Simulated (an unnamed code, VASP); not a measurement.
# ZrS2 (1T-ZrS2 monolayer) in two plane-wave programs

One calculation is typed for both programs; each brings its own data sets. How far apart do they land? The structure shown is the end of the unnamed-code relaxation below.

Method: plane waves, with VASP 6.6.1 beside it; r2SCAN with D4, in the unnamed code.

**1. Starting point**

The cell holds 3 atoms: 2 S and 1 Zr. Cell: a = 3.685 Å, b = 3.685 Å, c = 30.102 Å, α = 90.0°, β = 90.0°, γ = 120.0°. Vacuum lies along c. The height across the vacuum is the one that the program set for its solve, not the one typed.

**2. The unnamed code: relaxation, r2SCAN with D4**

The unnamed code runs on its default PAW (the set named soft_2) files.

This run makes the geometry at which the two programs are then compared.

Contents of input.yaml:

```yaml
crystal:
  lattice:
    - [3.68, 0.0, 0.0]
    - [-1.84, 3.1869734859, 0.0]
    - [0.0, 0.0, 21.1508041302]
  atoms:
    - { symbol: S, position: [0.6666666667, 0.3333333333, 0.4255157366] }
    - { symbol: Zr, position: [0.0, 0.0, 0.5] }
    - { symbol: S, position: [0.3333333333, 0.6666666667, 0.5744842634] }
  periodic: [true, true, false]
kpoints:
  mp_grid: { grid: [12, 12, 1] }
hamiltonian:
  xc: r2scan
  dispersion: d4
scf:
  occupations: { method: fermi_dirac, width: 0.05 }
  convergence: { dr2_threshold: 1.0e-09 }
relax:
  f_tol: 0.004
  max_steps: 90
  cell: {}
output:
  write_potential: true
  write_density: true
  volumetric_format: npy
```

The run is started by

```sh
> dft run input.yaml --threads 4 --pin off --max-ram 6144MiB --backend cpu --events-out ev --progress --plain --runs-dir out
```

Numbers of over 12 decimals in the logs are rounded to 6 here.

Output:

```text
Warning: crystal.periodic: the lattice vector that does not repeat stood 0.000° off the slab's normal, 21.151 Å along it as the deck builds it. The run solves the slab on a vector along the normal, 30.102 Å long, with every atom where it was (on the deck's vector they left 18.00 Å outside them, and the widest stretch free of ions among them is 1.58 Å). A fractional position that the run reports is one of the run's ce [...]
Warning: relax.cell: scf.convergence.dr2_threshold = 1e-9 eV is looser than the 1.73466907393e-10 eV advised for a relaxation that steers and ends on the stress (1e-10 eV for each atom of the cell: 3, times the square of relax.cell.stress_2d_tol = 0.05 N/m over 13.2 Å (the atoms' height at the walk's start and 5 Å past either face), 3.802e-2 GPa, over a crystal's default 0.05). What an SCF threshold leaves in a stress goes as its square root, and in the free energy as the threshold itself, and one threshold admits the most on a small cell: [figures from the program's tests cut] Set scf.convergence.dr2_threshold to 1.73466907393e-10 eV or tighter. [rest of the remark cut]
crystal.periodic: the lattice vector that does not repeat stood 0.000° off the slab's normal, 21.151 Å along it as the deck builds it. The run solves the slab on a vector along the normal, 30.102 Å long, with every atom where it was (on the deck's vector they left 18.00 Å outside them, and the widest stretch free of ions among them is 1.58 Å). A fractional position that the run reports is one of the run's cell, which [...]
Engine: dft, aarch64-unknown-linux-gnu
Pseudopotentials: kind: paw
Pseudopotential: S, paw, valence charge 6, recommended cutoff 500 eV (meta_gga), S.paw
Pseudopotential: Zr, paw, valence charge 12, recommended cutoff 500 eV (meta_gga), Zr.paw
Functional definition: r2SCAN
  parameter k0 = 0.174
  parameter k1 = 0.065
  parameter a1 = 4.9479
  exchange = r2scan_x(k0 = k0, k1 = k1, a1 = a1)
  correlation = r2scan_c
Crystal: 3 atoms, lattice volume = 353.034 Å³
Basis set: ecut = 500 eV, 9013 PW (Γ), exchange–correlation on 108×108×900 points (64 copies of the dense FFT grid, shifted against one another)
Bands: 16, of which v1, the nominal top of the filled ones, is band 12 counted from 1 (11 counted from 0)
Symmetry: 12 space group operations
Space group: P-3m1 (ITA 164), of the structure as read, at distance tolerance 7.1e-5 Å
k-points: 19 of 144
[...]
Crystal: 3 atoms, lattice volume = 354.072 Å³
Basis set: ecut = 500 eV, 9025 PW (Γ), exchange–correlation on 108×108×900 points (64 copies of the dense FFT grid, shifted against one another)
iter 1 solved again at ethr=1.09e-6 eV; its pass at ethr=3.10e-3 eV (dr2=2.63e-4 eV) is discarded
SCF iter   1: F=—  HF=-6012.180108 eV  |F-HF|=—  |Δ(HF+E_count)|=         —  Δρ=1.26e-4  dr2=2.46e-4  dr2_τ=1.60e-4  ethr=1.09e-6  ⟨swp⟩=3.3  Hψ=2620  notcnv=0
preconditioner: auto → none  [insulator: Δε(μ)=1.563 eV  Ē_g=8.238 eV  σ=0.050 eV  W_gap=1.00  n_scr=16 (ndim 8)  ℏωp=7.9 eV  f_vac=0.776  D(μ)=0.00/eV (n_scr^D=0)  ε∞_Penn≈1.9]
SCF iter   2: F=—  HF=-6012.180245 eV  |F-HF|=—  |Δ(HF+E_count)|=   1.37e-4  Δρ=1.55e-4  dr2=3.15e-4  dr2_τ=1.48e-5  ethr=1.02e-6  ⟨swp⟩=3.3  Hψ=596  notcnv=0
SCF iter   3: F=—  HF=-6012.180182 eV  |F-HF|=—  |Δ(HF+E_count)|=   6.26e-5  Δρ=2.64e-5  dr2=2.16e-6  dr2_τ=1.04e-7  ethr=1.02e-6  ⟨swp⟩=2.1  Hψ=428  notcnv=0
SCF iter   4: F=—  HF=-6012.180191 eV  |F-HF|=—  |Δ(HF+E_count)|=   8.83e-6  Δρ=1.09e-5  dr2=5.24e-7  dr2_τ=7.76e-8  ethr=8.99e-9  ⟨swp⟩=3.4  Hψ=722  notcnv=0
SCF iter   5: F=—  HF=-6012.180191 eV  |F-HF|=—  |Δ(HF+E_count)|=   9.35e-8  Δρ=3.62e-6  dr2=3.65e-8  dr2_τ=3.76e-9  ethr=2.18e-9  ⟨swp⟩=3.1  Hψ=608  notcnv=0
SCF iter   6: F=—  HF=-6012.180191 eV  |F-HF|=—  |Δ(HF+E_count)|=   9.22e-9  Δρ=1.26e-6  dr2=4.25e-9  dr2_τ=2.58e-10  ethr=1.52e-10  ⟨swp⟩=2.9  Hψ=589  notcnv=0
SCF iter   7: F=-6012.180191 eV  HF=-6012.180191 eV  |F-HF|=2.20e-10  |Δ(HF+E_count)|=   1.21e-9  Δρ=3.19e-7  dr2=4.57e-10  dr2_τ=9.53e-12  ethr=4.17e-12  ⟨swp⟩=11.7  Hψ=2355  notcnv=0
SCF 4 converged in 7 iterations: F = -6012.180191 eV  dr2 = 4.57e-10
relax step   4: F+E_penalty+E_count = -6012.18019074 eV  Δ(F+E_penalty+E_count) = -3.591e-4 eV  max|allowed force component| = 2.126e-3 eV/Å  Δτ_max = 0.0036 Å  P = -0.026 N/m  Ω = 354.072 Å³  energy of the carried Pulay correction = -4.859e-5 eV  fix = [c, alpha, beta]  reactions: c -0.000 N/m  (7 SCF iters, accepted)
Initial wavefunctions: pseudopotential atomic-orbital guess (no wavefunctions were taken with the density)
iter 1 solved again at ethr=6.05e-8 eV; its pass at ethr=3.10e-3 eV (dr2=1.45e-5 eV) is discarded
SCF iter   1: F=—  HF=-6012.180216 eV  |F-HF|=—  |Δ(HF+E_count)|=         —  Δρ=3.09e-6  dr2=3.43e-9  dr2_τ=2.17e-8  ethr=6.05e-8  ⟨swp⟩=6.1  Hψ=4284  notcnv=0
preconditioner: auto → none  [insulator: Δε(μ)=1.568 eV  Ē_g=8.243 eV  σ=0.050 eV  W_gap=1.00  n_scr=16 (ndim 8)  ℏωp=7.9 eV  f_vac=0.776  D(μ)=0.00/eV (n_scr^D=0)  ε∞_Penn≈1.9]
SCF iter   2: F=—  HF=-6012.180237 eV  |F-HF|=—  |Δ(HF+E_count)|=   2.16e-5  Δρ=1.69e-6  dr2=3.08e-9  dr2_τ=1.96e-9  ethr=1.43e-11  ⟨swp⟩=5.9  Hψ=1156  notcnv=0
SCF iter   3: F=—  HF=-6012.180240 eV  |F-HF|=—  |Δ(HF+E_count)|=   2.54e-6  Δρ=1.02e-6  dr2=1.44e-9  dr2_τ=5.15e-10  ethr=1.28e-11  ⟨swp⟩=3.7  Hψ=673  notcnv=0
SCF iter   4: F=-6012.180241 eV  HF=-6012.180241 eV  |F-HF|=2.88e-8  |Δ(HF+E_count)|=   1.55e-6  Δρ=1.96e-7  dr2=5.51e-11  dr2_τ=3.95e-11  ethr=4.17e-12  ⟨swp⟩=17.2  Hψ=2887  notcnv=0
SCF 5 converged in 4 iterations: F = -6012.180241 eV  dr2 = 5.51e-11
relax step   5: F+E_penalty+E_count = -6012.18024146 eV  Δ(F+E_penalty+E_count) = -5.072e-5 eV  max|allowed force component| = 2.124e-3 eV/Å  Δτ_max = 0.0000 Å  P = -0.026 N/m  Ω = 354.072 Å³  fix = [c, alpha, beta]  reactions: c -0.000 N/m  stress off target by 2.62e-2 N/m on what of the cell is left free  SCF on the basis re-selected at this cell (its energy is not comparable with the rows above)  (4 SCF iters)
basis re-selected at this cell: Δ(F+E_penalty+E_count) = -5.072e-5 eV, ΔP = -0.001 N/m vs the last step (what re-selecting the basis moved, of the pressure what is left beyond the Pulay correction that the steps carried, after the strain that the cell walked since its last selection, with what the two solves' SCF thresholds leave and, on support functions, any second-order correction that the steps lacked; it is no m [...]
WARN: The output density's exchange-correlation potential varies sharply where the density is thin. Do not read a vacuum level from v_tot or v_xc, or from such a field of the output density. On a cell that repeats whose density bears no net charge and no dipole along the vacuum's axis use v_es (v_loc + v_h of the components); under efield.dipole_correction with no amplitude use v_es + v_field, which holds any externa [...]
SCF converged after 4 iterations
Free energy (F): -6012.180241 eV
Harris-Foulkes:  -6012.180241 eV  (|F-HF|=2.88e-8)
Internal energy: -6012.180241 eV  (E = F + TS)
E sigma→0 (E₀):  -6012.180241 eV
Entropy (-TS):   -0.000000 eV (-0.000 meV/atom)
Fermi energy:    -6.043255 eV
--- Per-component energies (eV) ---
  E_band       = -505.055982
  E_kinetic    = 545.073383
  E_local      = -28438.495235  (includes V_loc(G=0)·N_el)
  E_nonlocal   = 133.450214
  E_hartree    = 13862.136058
  E_xc         = -340.035787
  E_vxc        = -401.175119  (∫ρ·V_xc dr)
  E_paw        = -4188.966837  (= ΣΔE_a)
  E_vpaw       = -89.693398  (= ΣTr[D̂ρ^β])
  E_aug_tail   = 0.000011  (compensation charges beyond the density's cutoff)
  E_vtau       = 21.511337  (kinetic-family band-sum trace: ∫τ·v_τ [+ j·A + Jᵃ·Aᵃ] dr)
  E_ewald      = 12415.228597
  E_disp       = -0.186370  (pairwise vdW)
  E_core_change = -0.384275  (= ΣΔE_core)
  E_smearing   = -0.000000  (= −TS)
  E_closure    = 0.000000  (closes the sum)
  Σ components = -6012.180241   (vs F -6012.180241, Δ=0.00e0)
--- Forces (eV/Å), atoms counted from 1 ---
  atom   1  S      0.00000000     0.00000000     0.00212425
  atom   2  Zr     0.00000000    -0.00000000     0.00000000
  atom   3  S      0.00000000    -0.00000000    -0.00212425
  max |Σ_I F_I| component: 2.78e-17 eV/Å
--- 2D stress c σ (N/m, compression-positive) ---
       -0.026228      -0.000000      -0.000000
       -0.000000      -0.026228       0.000000
       -0.000000       0.000000      -0.000000
  P = ½ c Tr σ = -0.0262 N/m
--- Band table (eV; the first three rows and the last of 19) ---
  k-point 0: bands = [... 8 lower, -9.5388, -7.5706, -6.8040, -6.8040, -4.7721, -4.7721, -3.7079, -1.1443]
  k-point 1: bands = [... 8 lower, -9.4958, -7.4132, -7.2410, -6.9936, -4.6986, -4.5314, -3.6242, -1.4814]
  k-point 2: bands = [... 8 lower, -9.3888, -8.1571, -7.3539, -7.1593, -4.7242, -4.0391, -3.3946, -1.8662]
  k-point 18: bands = [... 8 lower, -9.8895, -8.5842, -8.5842, -8.3303, -4.0481, -3.2169, -3.2169, -1.1050]
  the weakly bound empty levels are not read free of the cell's end (no_gap_told)
--- Relaxed structure (4 steps of the walk, 4 accepted, 1 SCFs on fresh bases) ---
  F+E_penalty+E_count = -6012.18024146 eV   max|allowed force component| = 2.124e-3 eV/Å   (the final SCF, on the basis selected at the relaxed cell)
  cell:  # Å, volume = 354.0721 Å³
    - [3.685409, 0, 0]
    - [-1.842704, 3.191658, 0]
    - [0, 0, 30.101608]
  atoms:
    - { symbol: S, position: [0.666667, 0.333333, 0.303588] }
    - { symbol: Zr, position: [0, 0, 0.351323] }
    - { symbol: S, position: [0.333333, 0.666667, 0.399059] }
```

Run time: 31 s. Hardware: 4 threads of Arm Neoverse V2, shared host.

Reading the cycles: dr2 is the Hartree energy of the density residual (eV), the measure of convergence; HF is the Harris–Foulkes estimate of the energy, which meets the free energy F at convergence.

**3. VASP: single point, r2SCAN with D4**

The same cell, functional, mesh and smearing now go to VASP, with its own data sets.

Lines of VASP's logs that name or quote its potential files are left out.

Contents of INCAR:

```
SYSTEM = ZrS2
PREC = Accurate
ENCUT = 440
EDIFF = 1E-06
NELM = 120
ISMEAR = -1
SIGMA = 0.05
LREAL = .FALSE.
ALGO = Normal
METAGGA = R2SCAN
IVDW = 13
VDW_S6 = 1
VDW_S8 = 0.6018749
VDW_A1 = 0.51559235
VDW_A2 = 5.77342911
LASPH = .TRUE.
NBANDS = 18
LORBIT = 11
LWAVE = .FALSE.
LCHARG = .FALSE.
ISIF = 2
LDIPOL = .TRUE.
IDIPOL = 3
DIPOL = 0.5 0.5 0.351
LVHAR = .TRUE.
GGA_COMPAT = .FALSE.
EFERMI = MIDGAP
NELMDL = -8
LMIXTAU = .TRUE.
KPAR = 2
```

Contents of POSCAR:

```
ZrS2
1.0
    3.6854089062      0.0000000000      0.0000000000
   -1.8427044531      3.1916577361      0.0000000000
    0.0000000000      0.0000000000     30.1016082638
S Zr
2 1
Direct
    0.6666666667      0.3333333333      0.3035879156
    0.3333333333      0.6666666667      0.3990590639
    0.0000000000      0.0000000000      0.3513234898
```

Contents of KPOINTS:

```
Automatic mesh
0
Gamma
12 12 1
0 0 0
```

The projector-augmented-wave data sets are S and Zr_sv (PBE family, release 64).

The run is started by

```sh
> mpirun -np 2 vasp_std
```

Output:

```text
[banner, memory and clock lines left out]
running    2 mpi-ranks, on    1 nodes
 distrk:  each k-point on    1 cores,    2 groups
 distr:  one band on    1 cores,    1 groups

 POSCAR found type information on POSCAR S Zr
 POSCAR found :  2 types and       3 ions
|                                                                             |
|               ----> ADVICE to this user running VASP <----                  |
|                                                                             |
|     You enforced a specific xc type in the INCAR file but a different       |
|     [... a line on the potential file left out ...]
|     I HOPE YOU KNOW WHAT YOU ARE DOING!                                     |
|                                                                             |

 LDA part: xc-table for (None), standard interpolation
 POSCAR, INCAR and KPOINTS ok, starting setup
 FFT: planning ... GRIDC
 FFT: planning ... GRID_SOFT
 FFT: planning ... GRID
 WAVECAR not read
 entering main loop
       N       E                     dE             d eps       ncg     rms          rms(c)
DAV:   1     0.110041164162E+03    0.11004E+03   -0.97729E+03   924   0.851E+02
DAV:   2    -0.347885576328E+02   -0.14483E+03   -0.14092E+03   940   0.203E+02
DAV:   3    -0.537716659248E+02   -0.18983E+02   -0.18927E+02  1216   0.623E+01
DAV:   4    -0.542995033616E+02   -0.52784E+00   -0.52570E+00  1002   0.109E+01
DAV:   5    -0.543328803563E+02   -0.33377E-01   -0.33354E-01  1088   0.205E+00
DAV:   6    -0.543333785911E+02   -0.49823E-03   -0.49808E-03  1024   0.267E-01
DAV:   7    -0.543334041451E+02   -0.25554E-04   -0.25550E-04  1032   0.412E-02
DAV:   8    -0.543334044751E+02   -0.32997E-06   -0.32956E-06   968   0.605E-03    0.174E+01
DAV:   9    -0.485478100283E+02    0.57856E+01   -0.84826E+00   930   0.192E+01    0.876E+00
DAV:  10    -0.463883273295E+02    0.21595E+01   -0.12138E+00   988   0.742E+00    0.265E+00
DAV:  11    -0.480631115073E+02   -0.16748E+01   -0.10954E+00  1072   0.645E+00    0.250E+00
DAV:  12    -0.463533800553E+02    0.17097E+01   -0.45518E-01   890   0.471E+00    0.518E-01
DAV:  13    -0.457962839838E+02    0.55710E+00   -0.48582E-02   822   0.231E+00    0.350E-01
DAV:  14    -0.458000743760E+02   -0.37904E-02   -0.36220E-03  1128   0.405E-01    0.391E-01
[...]
DAV:  84    -0.441140505969E+02   -0.56250E-03   -0.10278E-04   710   0.965E-02    0.250E-02
DAV:  85    -0.441137061208E+02    0.34448E-03   -0.31873E-05   696   0.540E-02    0.242E-02
DAV:  86    -0.441136842484E+02    0.21872E-04   -0.14562E-06   740   0.121E-02    0.234E-02
DAV:  87    -0.441136606601E+02    0.23588E-04   -0.20324E-05   684   0.456E-02    0.186E-02
DAV:  88    -0.441121872881E+02    0.14734E-02   -0.22294E-04   684   0.143E-01    0.161E-02
DAV:  89    -0.441140363486E+02   -0.18491E-02   -0.51598E-04   684   0.212E-01    0.166E-02
DAV:  90    -0.441135979031E+02    0.43845E-03   -0.16325E-05   684   0.387E-02    0.162E-02
DAV:  91    -0.441135982608E+02   -0.35767E-06   -0.12109E-06   806   0.111E-02
   1 F= -.44300284E+02 E0= -.44300284E+02  d E =-.131203E-07
```

From OUTCAR (step 3):

```text
ion  position               nearest neighbor table
   1  0.667  0.333  0.304-   3 2.57   3 2.57   3 2.57
   2  0.333  0.667  0.399-   3 2.57   3 2.57   3 2.57
   3  0.000  0.000  0.351-   2 2.57   2 2.57   2 2.57   1 2.57   1 2.57   1 2.57

  LATTYP: Found a hexagonal cell.
 ALAT       =     3.6854089062
 C/A-ratio  =     8.1677797579

 Subroutine GETGRP returns: Found 12 space group operations
 (whereof  6 operations were pure point group operations)

The static configuration has the point symmetry C_3v.
 The point group associated with its full space group is D_3d.

 Found     19 irreducible k-points:

   k-points           NKPTS =     19   k-points in BZ     NKDIM =     19   number of bands    NBANDS=     18

   dimension x,y,z NGX =    28 NGY =   28 NGZ =  210
   dimension x,y,z NGXF=    56 NGYF=   56 NGZF=  420

   ENCUT  =  440.0 eV  32.34 Ry    5.69 a.u.   6.30  6.30 51.48*2*pi/ulx,y,z

   NELECT =      24.0000    total number of electrons

 k-points in reciprocal lattice and weights: Automatic mesh
   0.00000000  0.00000000  0.00000000       0.007
   0.08333333  0.00000000  0.00000000       0.042
   0.16666667  0.00000000  0.00000000       0.042
   0.25000000  0.00000000  0.00000000       0.042
   0.33333333  0.00000000  0.00000000       0.042
   0.41666667  0.00000000  0.00000000       0.042
   0.50000000  0.00000000  0.00000000       0.021
   0.08333333  0.08333333  0.00000000       0.042
   0.16666667  0.08333333  0.00000000       0.083
[...]
0.33333333  0.25000000  0.00000000       0.083
   0.33333333  0.33333333  0.00000000       0.014

 dipolmoment           0.000000      0.000000      0.000000 electrons x Angstroem

 average (electrostatic) potential at core
       1 -97.6750       2 -97.6750       3 -93.7515

 E-fermi :  -3.9260

 k-point     1 :       0.0000    0.0000    0.0000
  band No.  band energies     occupation
    ...
      8      -7.4165      2.00000
      9      -7.4165      2.00000
     10      -5.4589      2.00000
     11      -4.6851      2.00000
     12      -4.6851      2.00000
     13      -2.6497      0.00000
     14      -2.6497      0.00000
     15      -1.5939      0.00000
     16       0.9820      0.00000
     17       0.9820      0.00000
    ...

 k-point     2 :       0.0833    0.0000    0.0000
  band No.  band energies     occupation
    ...
      8      -7.5537      2.00000
      9      -7.3736      2.00000
     10      -5.3004      2.00000
     11      -5.1226      2.00000
     12      -4.8746      2.00000
     13      -2.5769      0.00000
     14      -2.4091      0.00000
     15      -1.5096      0.00000
     16       0.6441      0.00000
     17       0.9252      0.00000
    ...

 k-point     3 :       0.1667    0.0000    0.0000
  band No.  band energies     occupation
    ...
      8      -7.7845      2.00000
      9      -7.2666      2.00000
     10      -6.0386      2.00000
     11      -5.2349      2.00000
     12      -5.0467      2.00000
     13      -2.6044      0.00000
     14      -1.9168      0.00000
     15      -1.2780      0.00000
     16       0.2591      0.00000
     17       0.8385      0.00000
    ...

  DFT-D4 for vdW energy calculation

  Edisp (eV):   -0.18669

  Total       0.05915     0.05915     0.03762    -0.00000    -0.00000    -0.00000
  in kB       0.26765     0.26765     0.17025    -0.00000    -0.00000    -0.00000
  external pressure =        0.24 kB  Pullay stress =        0.00 kB

  energy-cutoff  :      440.00
  volume of cell :      354.07
      direct lattice vectors                 reciprocal lattice vectors
     3.685408906  0.000000000  0.000000000     0.271340311  0.156658402  0.000000000
    -1.842704453  3.191657736  0.000000000     0.000000000  0.313316804  0.000000000
     0.000000000  0.000000000 30.101608264     0.000000000  0.000000000  0.033220816

 POSITION                                       TOTAL-FORCE (eV/Angst)
 -----------------------------------------------------------------------------------
      1.84270      1.06389      9.13848        -0.000000      0.000000     -0.008078
     -0.00000      2.12777     12.01232         0.000000      0.000000      0.008078
      0.00000      0.00000     10.57540        -0.000000      0.000000     -0.000000
 -----------------------------------------------------------------------------------
    total drift:                               -0.000000      0.000001      0.000013

  FREE ENERGIE OF THE ION-ELECTRON SYSTEM (eV)
  ---------------------------------------------------
  free  energy   TOTEN  =       -44.3002842895 eV

  energy  without entropy=      -44.3002842764  energy(sigma->0) =      -44.30028428

 vacuum level on the upper side and lower side of the slab         2.130         2.130

 total charge
# of ion       s       p       d       tot
------------------------------------------
    1        1.332   2.449   0.000   3.781
    2        1.332   2.449   0.000   3.781
    3        2.166   6.025   1.368   9.558
--------------------------------------------------
tot          4.829  10.923   1.368  17.121

[... 3 further parts left out ...]
```

**4. Differences**

Known differences besides the potentials themselves: VASP keeps PBE cores, the unnamed code makes them for the functional; the unnamed code cuts the interaction across the vacuum, VASP repeats the sheet with a dipole correction (LDIPOL); the cutoff is 500 eV in the unnamed code and 440 eV in VASP. Total energies have different zeros and are not compared.

The two programs side by side:

```csv
quantity,unnamed code,VASP,difference
gap on the k mesh (eV),1.568,1.565,+0.003
```

The largest component of a force difference here is 10 meV/Å. A gap on the mesh is an upper bound, since the band edges may lie between its points. Where the cell holds vacuum, a pressure given here is an average over it and none of the material.

**5. What came out**

```
difference in gap on the k mesh (single point, r2SCAN with D4) : 0.0029 eV
```

What this shows: The difference in gap on the k mesh is 0.0029 eV (single point, r2SCAN with D4), within the 0.08 eV picked in this series as the mark of a large difference. 1 further pair of this series is not shown here. Such differences can come from data sets, numerical settings and the points named under the comparisons, not from the functional's error against experiment.

[Lines on the potential files, build, host, timing and source positions are cut from VASP's logs without a mark.]

[Logs are printed without paths, hosts, clocks, repeated set-up lines and the standing remarks that a program may print on its own settings, such as how far it seeks lower states.]

[Hosts, paths, dates, database ids (printed as entryN), source tags and the programs' standing remarks are cut or masked in the printed files.]

[VASP runs that did not converge can be left out without a line of their own.]
